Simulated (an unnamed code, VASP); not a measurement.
## MoSe2: VASP beside the unnamed code

Aim: how closely do two programs agree when they are given the same cell, functional and k mesh? The cell is generated by rule, not measured, and may not be a known phase. Of the first pair: The structure shown is the start of the unnamed-code relaxation below; VASP solves that cell, so the two are compared at the walk's first step.

Calculated with the unnamed code; plane waves, with VASP 6.6.1 beside it; PBE with D3(BJ).

The structure was built from a prototype and need not be the compound's stable phase.

**1. Starting point**

Symmetry: R3m, No. 160, trigonal system. Conventional cell: a = 3.170 Å, b = 3.170 Å, c = 19.400 Å, α = 90.00°, β = 90.00°, γ = 120.00°. Nearest to Se lie 3 Mo at 2.48 Å. Nearest to Mo lie 6 Se at 2.48 Å. Farther neighbours and most contacts between anions are not listed.

**2. The unnamed code: relaxation, PBE with D3(BJ)**

The unnamed code runs on its default PAW (the set named soft_2) files.

The two programs are compared at the cell with which this relaxation starts, whose forces are those of its first step.

Contents of input.yaml:

```yaml
crystal:
  lattice:
    - [3.17, 0.0, 0.0]
    - [-1.585, 2.74530053, 0.0]
    - [0.0, 0.0, 19.4]
  atoms:
    - { symbol: Se, position: [0.3333333333, 0.6666666667, 0.0] }
    - { symbol: Mo, position: [0.0, 0.0, 0.0860824742] }
    - { symbol: Se, position: [0.3333333333, 0.6666666667, 0.1721649485] }
    - { symbol: Se, position: [0.0, 0.0, 0.3333333333] }
    - { symbol: Mo, position: [0.6666666667, 0.3333333333, 0.4194158076] }
    - { symbol: Se, position: [0.0, 0.0, 0.5054982818] }
    - { symbol: Se, position: [0.6666666667, 0.3333333333, 0.6666666667] }
    - { symbol: Mo, position: [0.3333333333, 0.6666666667, 0.7527491409] }
    - { symbol: Se, position: [0.6666666667, 0.3333333333, 0.8388316151] }
kpoints:
  mp_grid: { grid: [8, 8, 2] }
scf:
  occupations: { method: fixed }
  max_iter: 120
hamiltonian:
  xc: pbe
  dispersion: d3bj
output: {}
relax:
  f_tol: 0.01
  max_steps: 40
  cell: { fix: [a, b, angles] }
```

Run with:

```console
dft run input.yaml --threads 4 --pin off --max-ram 10240MiB --backend cpu --events-out ev --progress --plain --runs-dir out
```

Numbers of over 12 decimals in the logs are rounded to 6 here.

The program printed:

```text
Engine: dft, x86_64-unknown-linux-gnu
Pseudopotentials: kind: paw
Pseudopotential: Se, paw, valence charge 16, recommended cutoff 420 eV (normal), Se.paw
Pseudopotential: Mo, paw, valence charge 14, recommended cutoff 420 eV (normal), Mo.paw
Functional definition: PBE
  parameter kappa = 0.804
  parameter beta = 0.066725
  exchange = pbe_x(kappa = kappa, mu = beta*pi^2/3)
  correlation = pbe_c(beta = beta)
Crystal: 9 atoms, lattice volume = 168.830 Å³
Basis set: ecut = 420 eV, 3317 PW (Γ), exchange–correlation on 48×48×270 points (8 copies of the dense FFT grid, shifted against one another)
Bands: 83, of which v1, the nominal top of the filled ones, is band 69 counted from 1 (68 counted from 0)
Symmetry: 18 space group operations
Space group: R3m (ITA 160), of the structure as read, at distance tolerance 5.5e-5 Å
k-points: 20 of 128 (time reversal used)
Non-local potential: Se, projectors of the file, l = 0: 2, l = 1: 2, l = 2: 3, l = 3: 1
Non-local potential: Mo, projectors of the file, l = 0: 3, l = 1: 2, l = 2: 2, l = 3: 1
PAW form: soft (Blöchl's): semilocal exchange-correlation on the pseudo side does not see the compensation charge
PAW one-centre angular grid: Se, 590 points (default); XC on 64 Gauss nodes
PAW one-centre angular grid: Mo, 590 points (default); XC on 64 Gauss nodes
Initial density: superposition of atomic densities (neutral atoms: chi_scale 0, normalization atom), corrected by the library's trained network
Initial wavefunctions: pseudopotential atomic-orbital guess
Functional: x = pbe(κ = 0.804, μ = 0.219515), c = pbe(β = 0.066725)
SCF iter   1: F=—  HF=-47692.328487 eV  |F-HF|=—  |Δ(HF+E_count)|=         —  Δρ=5.62e-3  dr2=1.90e-2  ethr=1.77e-3  ⟨swp⟩=4.8  Hψ=4805  notcnv=0  defer=205
preconditioner: auto → Resta (q_TF=auto, 2.638 Å⁻¹)  ε∞=6.7  [insulator: Δε(μ)=1.055 eV  Ē_g=8.805 eV  n_scr=70 (ndim 8)  ℏωp=21.0 eV  f_vac=0.034  ε∞_Penn≈6.7]
SCF iter   2: F=—  HF=-47692.340366 eV  |F-HF|=—  |Δ(HF+E_count)|=   1.19e-2  Δρ=3.16e-3  dr2=5.92e-3  ethr=1.38e-5  ⟨swp⟩=2.0  Hψ=2427  notcnv=0  defer=233
SCF iter   3: F=—  HF=-47692.345090 eV  |F-HF|=—  |Δ(HF+E_count)|=   4.72e-3  Δρ=1.45e-3  dr2=1.55e-3  ethr=4.29e-6  ⟨swp⟩=2.0  Hψ=1976  notcnv=0  defer=233
SCF iter   4: F=—  HF=-47692.346376 eV  |F-HF|=—  |Δ(HF+E_count)|=   1.29e-3  Δρ=1.32e-4  dr2=3.95e-5  ethr=1.12e-6  ⟨swp⟩=2.0  Hψ=2141  notcnv=0  defer=233
SCF iter   5: F=—  HF=-47692.346296 eV  |F-HF|=—  |Δ(HF+E_count)|=   7.98e-5  Δρ=4.07e-5  dr2=5.24e-6  ethr=2.86e-8  ⟨swp⟩=2.0  Hψ=2093  notcnv=0  defer=106
SCF iter   6: F=—  HF=-47692.346301 eV  |F-HF|=—  |Δ(HF+E_count)|=   5.45e-6  Δρ=1.49e-5  dr2=8.64e-7  ethr=3.80e-9  ⟨swp⟩=2.0  Hψ=2874  notcnv=0  defer=106
SCF iter   7: F=—  HF=-47692.346302 eV  |F-HF|=—  |Δ(HF+E_count)|=   1.90e-7  Δρ=6.43e-6  dr2=1.13e-7  ethr=6.26e-10  ⟨swp⟩=2.0  Hψ=2874  notcnv=0  defer=106
SCF iter   8: F=-47692.346302 eV  HF=-47692.346302 eV  |F-HF|=6.50e-9  |Δ(HF+E_count)|=   5.38e-8  Δρ=1.69e-6  dr2=4.59e-9  ethr=7.25e-11  ⟨swp⟩=4.0  Hψ=5742  notcnv=0
SCF 1 converged in 8 iterations: F = -47692.346302 eV  dr2 = 4.59e-9
  greatest PAW one-centre occupation: 1.000 electrons in one spin orbital (limit 2), on the Se atom at site 8 (counted from 0), in its partial waves of l = 2
relax step   1: F+E_penalty+E_count = -47692.34630172 eV  Δ(F+E_penalty+E_count) = +0.000e0 eV  max|allowed force component| = 8.198e-1 eV/Å  Δτ_max = 0.0000 Å  P = +9.715 GPa  Ω = 168.830 Å³  fix = [a, b, alpha, beta, gamma]  reactions: a +11.118, b +11.118 GPa  (8 SCF iters, dr2 threshold 1.00e-7 eV, accepted)
[...]
relax step   3: F+E_penalty+E_count = -47692.44871998 eV  Δ(F+E_penalty+E_count) = -9.977e-2 eV  max|allowed force component| = 4.584e-2 eV/Å  Δτ_max = 0.0725 Å  P = +5.400 GPa  Ω = 168.915 Å³  energy of the carried Pulay correction = -1.294e-5 eV  fix = [a, b, alpha, beta, gamma]  reactions: a +8.312, b +8.312 GPa  (7 SCF iters, dr2 threshold 9.00e-7 eV, accepted)
[...]
relax step   4: F+E_penalty+E_count = -47692.44908971 eV  Δ(F+E_penalty+E_count) = -3.697e-4 eV  max|allowed force component| = 7.738e-3 eV/Å  Δτ_max = 0.0016 Å  P = +5.700 GPa  Ω = 168.757 Å³  energy of the carried Pulay correction = +1.135e-5 eV  fix = [a, b, alpha, beta, gamma]  reactions: a +8.506, b +8.506 GPa  (4 SCF iters, dr2 threshold 4.51e-7 eV, accepted)
[...]
relax step   5: F+E_penalty+E_count = -47692.44909480 eV  Δ(F+E_penalty+E_count) = -5.087e-6 eV  max|allowed force component| = 3.161e-4 eV/Å  Δτ_max = 0.0002 Å  P = +5.648 GPa  Ω = 168.821 Å³  energy of the carried Pulay correction = +1.462e-6 eV  fix = [a, b, alpha, beta, gamma]  reactions: a +8.472, b +8.472 GPa  (4 SCF iters, dr2 threshold 1.97e-8 eV, accepted)
[...]
relax step   6: F+E_penalty+E_count = -47692.44909480 eV  Δ(F+E_penalty+E_count) = -3.078e-9 eV  max|allowed force component| = 3.345e-4 eV/Å  Δτ_max = 0.0000 Å  P = +5.648 GPa  Ω = 168.821 Å³  fix = [a, b, alpha, beta, gamma]  reactions: a +8.471, b +8.471 GPa  stress off target by 2.22e-3 GPa on what of the cell is left free  SCF on the basis re-selected at this cell (its energy is not comparable with the rows above)  (6 SCF iters)
basis re-selected at this cell: Δ(F+E_penalty+E_count) = -3.078e-9 eV, ΔP = -0.000 GPa vs the last step (what re-selecting the basis moved, of the pressure what is left beyond the Pulay correction that the steps carried, after the strain that the cell walked since its last selection, with what the two solves' SCF thresholds leave and, on support functions, any second-order correction that the steps lacked; it is no m [...]
SCF converged after 6 iterations
Free energy (F): -47692.449095 eV
Harris-Foulkes:  -47692.449095 eV  (|F-HF|=2.18e-11)
Internal energy: -47692.449095 eV  (E = F + TS)
E sigma→0 (E₀):  -47692.449095 eV
Fermi energy:    13.472789 eV
--- Per-component energies (eV) ---
  E_band       = -2267.013675
  E_kinetic    = 2051.433352
  E_local      = -16779.860637  (includes V_loc(G=0)·N_el)
  E_nonlocal   = -3143.603747
  E_hartree    = 8005.800701
  E_xc         = -1184.156889
  E_vxc        = -1287.638894  (∫ρ·V_xc dr)
  E_paw        = -21072.300099  (= ΣΔE_a)
  E_vpaw       = 881.058232  (= ΣTr[D̂ρ^β])
  E_aug_tail   = -0.003466  (compensation charges beyond the density's cutoff)
  E_ewald      = -15565.216738
  E_disp       = -4.541571  (pairwise vdW)
  E_smearing   = -0.000000  (= −TS)
  E_closure    = -0.000000  (closes the sum)
  Σ components = -47692.449095   (vs F -47692.449095, Δ=0.00e0)
--- Forces (eV/Å), atoms counted from 1 ---
  atom   1  Se     0.00000000     0.00000000     0.00033451
  atom   2  Mo     0.00000000    -0.00000000    -0.00019882
  atom   3  Se    -0.00000000     0.00000000    -0.00013578
  atom   4  Se     0.00000000     0.00000000     0.00033451
  atom   5  Mo    -0.00000000    -0.00000000    -0.00019882
  atom   6  Se    -0.00000000     0.00000000    -0.00013578
  atom   7  Se     0.00000000     0.00000000     0.00033451
  atom   8  Mo     0.00000000    -0.00000000    -0.00019882
  atom   9  Se    -0.00000000     0.00000000    -0.00013578
  max |Σ_I F_I| component: 2.83e-7 eV/Å
--- Stress (GPa, compression-positive) ---
        8.470709      -0.000000       0.000000
        0.000000       8.470709      -0.000000
       -0.000000      -0.000000       0.002223
  P = ⅓ Tr σ = 5.6479 GPa (56.479 kbar)
--- Relaxed structure (5 steps of the walk, 5 accepted, 1 SCFs on fresh bases) ---
  F+E_penalty+E_count = -47692.44909480 eV   max|allowed force component| = 3.345e-4 eV/Å   (the final SCF, on the basis selected at the relaxed cell)
  cell:  # Å, volume = 168.8210 Å³
    - [3.170000, 0, 0]
    - [-1.585000, 2.745301, 0]
    - [0, 0, 19.398906]
  atoms:
    - { symbol: Se, position: [0.333333, 0.666667, -0.00221071] }
    - { symbol: Mo, position: [0, 0, 0.086041] }
    - { symbol: Se, position: [0.333333, 0.666667, 0.174417] }
    - { symbol: Se, position: [0, 0, 0.331123] }
    - { symbol: Mo, position: [0.666667, 0.333333, 0.419374] }
    - { symbol: Se, position: [0, 0, 0.507751] }
    - { symbol: Se, position: [0.666667, 0.333333, 0.664456] }
    - { symbol: Mo, position: [0.333333, 0.666667, 0.752707] }
    - { symbol: Se, position: [0.666667, 0.333333, 0.841084] }
```

Wall time 13 s (4 threads of Intel Xeon 6975P-C (Granite Rapids), shared host); peak memory 0.77 GiB.

Reading the cycles: dr2 is the Hartree energy of the density residual (eV), the measure of convergence; HF is the Harris–Foulkes estimate of the energy, which meets the free energy F at convergence.

**3. VASP: single point, PBE with D3(BJ), start cell, pair 1**

The same cell, functional and mesh now go to VASP, with its own data sets.

Lines of VASP's logs that name or quote its potential files are left out.

Contents of INCAR:

```
SYSTEM = MoSe2
PREC = Accurate
ENCUT = 400
EDIFF = 1E-06
NELM = 120
ISMEAR = 0
SIGMA = 0.01
LREAL = .FALSE.
ALGO = Normal
GGA = PE
IVDW = 12
NBANDS = 48
LASPH = .TRUE.
LORBIT = 11
LWAVE = .FALSE.
LCHARG = .FALSE.
ISIF = 2
GGA_COMPAT = .FALSE.
EFERMI = MIDGAP
KPAR = 2
```

Contents of POSCAR:

```
MoSe2
1.0
    3.1700000000      0.0000000000      0.0000000000
   -1.5850000000      2.7453010000      0.0000000000
    0.0000000000      0.0000000000     19.4000000000
Se Mo
6 3
Direct
    0.3333332119      0.6666664238      0.0000000000
    0.3333332119      0.6666664238      0.1721649485
    0.0000000000      0.0000000000      0.3333333505
    0.0000000000      0.0000000000      0.5054982990
    0.6666666060      0.3333332119      0.6666666495
    0.6666666060      0.3333332119      0.8388315979
    0.0000000000      0.0000000000      0.0860824742
    0.6666666060      0.3333332119      0.4194158247
    0.3333332119      0.6666664238      0.7527491237
```

Contents of KPOINTS:

```
Automatic mesh
0
Gamma
8 8 2
0 0 0
```

The projector-augmented-wave data sets are Se and Mo_sv (PBE family, release 64).

Run with:

```console
mpirun -np 2 vasp_std
```

The program printed:

```text
[banner, memory and clock lines left out]
running    2 mpi-ranks, on    1 nodes
 distrk:  each k-point on    1 cores,    2 groups
 distr:  one band on    1 cores,    1 groups

 POSCAR found type information on POSCAR SeMo
 POSCAR found :  2 types and       9 ions
 LDA part: xc-table for (Slater+PW92), standard interpolation
 POSCAR, INCAR and KPOINTS ok, starting setup
 FFT: planning ... GRIDC
 FFT: planning ... GRID_SOFT
 FFT: planning ... GRID
 WAVECAR not read
 entering main loop
       N       E                     dE             d eps       ncg     rms          rms(c)
DAV:   1     0.605543164052E+03    0.60554E+03   -0.37856E+04  2168   0.125E+03
DAV:   2    -0.252069585946E+02   -0.63075E+03   -0.60785E+03  2320   0.351E+02
DAV:   3    -0.607044053065E+02   -0.35497E+02   -0.34859E+02  2384   0.723E+01
DAV:   4    -0.615676434684E+02   -0.86324E+00   -0.85769E+00  2328   0.105E+01
DAV:   5    -0.615854232198E+02   -0.17780E-01   -0.17761E-01  2400   0.143E+00    0.357E+01
DAV:   6    -0.597968138915E+02    0.17886E+01   -0.13095E+01  2136   0.173E+01    0.106E+01
DAV:   7    -0.595956967492E+02    0.20112E+00   -0.82832E+00  2112   0.123E+01    0.884E+00
DAV:   8    -0.590356347124E+02    0.56006E+00   -0.19972E+00  2192   0.657E+00    0.222E+00
DAV:   9    -0.590484010351E+02   -0.12766E-01   -0.17394E-01  2328   0.165E+00    0.140E+00
DAV:  10    -0.590402360865E+02    0.81649E-02   -0.40171E-02  2256   0.106E+00    0.176E-01
DAV:  11    -0.590406904791E+02   -0.45439E-03   -0.19954E-03  2432   0.192E-01    0.101E-01
DAV:  12    -0.590405967212E+02    0.93758E-04   -0.38009E-04  2280   0.983E-02    0.193E-02
DAV:  13    -0.590406205752E+02   -0.23854E-04   -0.74686E-05  2320   0.358E-02    0.148E-02
DAV:  14    -0.590406219432E+02   -0.13680E-05   -0.61164E-06  2144   0.108E-02    0.253E-03
DAV:  15    -0.590406221654E+02   -0.22218E-06   -0.12786E-06  1648   0.458E-03
   1 F= -.63581231E+02 E0= -.63581231E+02  d E =0.000000E+00
```

Hardware: 2 MPI ranks of Intel Xeon Platinum 8259CL at 2.50GHz (Skylake/Cascade Lake), shared host.

From OUTCAR (step 3):

```text
ion  position               nearest neighbor table
   1  0.333  0.667  0.000-   7 2.48   7 2.48   7 2.48
   2  0.333  0.667  0.172-   7 2.48   7 2.48   7 2.48
   3  0.000  0.000  0.333-   8 2.48   8 2.48   8 2.48
   4  0.000  0.000  0.505-   8 2.48   8 2.48   8 2.48
   5  0.667  0.333  0.667-   9 2.48   9 2.48   9 2.48
   6  0.667  0.333  0.839-   9 2.48   9 2.48   9 2.48
   7  0.000  0.000  0.086-   1 2.48   2 2.48   1 2.48   1 2.48   2 2.48   2 2.48
   8  0.667  0.333  0.419-   3 2.48   3 2.48   4 2.48   4 2.48   3 2.48   4 2.48
   9  0.333  0.667  0.753-   5 2.48   6 2.48   5 2.48   6 2.48   5 2.48   6 2.48

  LATTYP: Found a hexagonal cell.
 ALAT       =     3.1700000000
 C/A-ratio  =     6.1198738170

 Subroutine GETGRP returns: Found  6 space group operations
 (whereof  6 operations were pure point group operations)

The static configuration has the point symmetry C_3v.

 Found     20 irreducible k-points:

   k-points           NKPTS =     20   k-points in BZ     NKDIM =     20   number of bands    NBANDS=     48

   dimension x,y,z NGX =    24 NGY =   24 NGZ =  128
   dimension x,y,z NGXF=    48 NGYF=   48 NGZF=  256

   ENCUT  =  400.0 eV  29.40 Ry    5.42 a.u.   5.17  5.17 31.64*2*pi/ulx,y,z

   NELECT =      78.0000    total number of electrons

 k-points in reciprocal lattice and weights: Automatic mesh
   0.00000000  0.00000000  0.00000000       0.008
   0.12500000 -0.00000000  0.00000000       0.047
   0.25000000 -0.00000000  0.00000000       0.047
   0.37500000 -0.00000000  0.00000000       0.047
   0.50000000 -0.00000000  0.00000000       0.023
   0.12500000  0.12500000  0.00000000       0.047
   0.25000000  0.12500000  0.00000000       0.094
   0.37500000  0.12500000  0.00000000       0.094
   0.25000000  0.25000000  0.00000000       0.047
[...]
0.25000000  0.25000000  0.50000000       0.047
   0.37500000  0.25000000  0.50000000       0.047

 average (electrostatic) potential at core
       1 -51.2498       2 -51.2513       3 -51.2498       4 -51.2515       5 -51.2499
       6 -51.2514       7 -74.4591       8 -74.4592       9 -74.4592

 E-fermi :   7.6432

 k-point     1 :       0.0000    0.0000    0.0000
  band No.  band energies     occupation
    ...
     35       5.9282      2.00000
     36       5.9282      2.00000
     37       6.1970      2.00000
     38       7.0098      2.00000
     39       7.0099      2.00000
     40      10.1217      0.00000
     41      10.1218      0.00000
     42      10.2023      0.00000
     43      10.2023      0.00000
     44      10.2023      0.00000
    ...

 k-point     2 :       0.1250   -0.0000    0.0000
  band No.  band energies     occupation
    ...
     35       5.8075      2.00000
     36       5.8552      2.00000
     37       6.6091      2.00000
     38       6.7946      2.00000
     39       6.7977      2.00000
     40       9.4362      0.00000
     41       9.5635      0.00000
     42       9.6342      0.00000
     43       9.7799      0.00000
     44       9.7815      0.00000
    ...

 k-point     3 :       0.2500   -0.0000    0.0000
  band No.  band energies     occupation
    ...
     35       5.7170      2.00000
     36       5.7254      2.00000
     37       5.9229      2.00000
     38       6.0045      2.00000
     39       6.0395      2.00000
     40       8.4358      0.00000
     41       8.9703      0.00000
     42       9.0587      0.00000
     43       9.3316      0.00000
     44       9.5026      0.00000
    ...

 Edisp (eV)   -4.54061

  Total      11.71077    11.71078     7.40878     0.00000     0.00000     0.00000
  in kB     111.13356   111.13360    70.30828     0.00000     0.00000     0.00000
  external pressure =       97.53 kB  Pullay stress =        0.00 kB

  energy-cutoff  :      400.00
  volume of cell :      168.83
      direct lattice vectors                 reciprocal lattice vectors
     3.170000000  0.000000000  0.000000000     0.315457413  0.182129391  0.000000000
    -1.585000000  2.745301000  0.000000000     0.000000000  0.364258783  0.000000000
     0.000000000  0.000000000 19.400000000     0.000000000  0.000000000  0.051546392

 POSITION                                       TOTAL-FORCE (eV/Angst)
 -----------------------------------------------------------------------------------
     -0.00000      1.83020      0.00000         0.000000      0.000000     -0.841859
     -0.00000      1.83020      3.34000         0.000000      0.000000      0.867573
      0.00000      0.00000      6.46667         0.000000      0.000000     -0.841859
      0.00000      0.00000      9.80667         0.000000      0.000000      0.867573
      1.58500      0.91510     12.93333         0.000000      0.000000     -0.841859
      1.58500      0.91510     16.27333         0.000000      0.000000      0.867573
      0.00000      0.00000      1.67000        -0.000000     -0.000000     -0.025715
      1.58500      0.91510      8.13667        -0.000000     -0.000000     -0.025715
     -0.00000      1.83020     14.60333        -0.000000     -0.000000     -0.025715
 -----------------------------------------------------------------------------------
    total drift:                               -0.000000      0.002490      0.000056

  FREE ENERGIE OF THE ION-ELECTRON SYSTEM (eV)
  ---------------------------------------------------
  free  energy   TOTEN  =       -63.5812312881 eV

  energy  without entropy=      -63.5812312881  energy(sigma->0) =      -63.58123129

 total charge
# of ion       s       p       d       tot
------------------------------------------
    1        1.482   2.366   0.077   3.925
    2        1.483   2.365   0.077   3.925
    3        1.482   2.366   0.077   3.925
    4        1.483   2.365   0.077   3.925
    5        1.482   2.366   0.077   3.925
    6        1.483   2.365   0.077   3.925
    7        2.292   6.217   4.067  12.576
    8        2.292   6.217   4.067  12.576
    9        2.292   6.217   4.067  12.576
--------------------------------------------------
tot         15.770  32.846  12.664  61.280

[... 3 further parts left out ...]
```

The run ends at a pressure of 9.75 GPa, with forces up to 0.87 eV/Å.

[end of part 1 of 2]

[Lines on the potential files, build, host, timing and source positions are cut from VASP's logs without a mark.]

[Logs are printed without paths, hosts, clocks, repeated set-up lines and the standing remarks that a program may print on its own settings, such as how far it seeks lower states.]

[Hosts, paths, dates, database ids (printed as entryN), source tags and the programs' standing remarks are cut or masked in the printed files.]

[VASP runs that did not converge can be left out without a line of their own.]
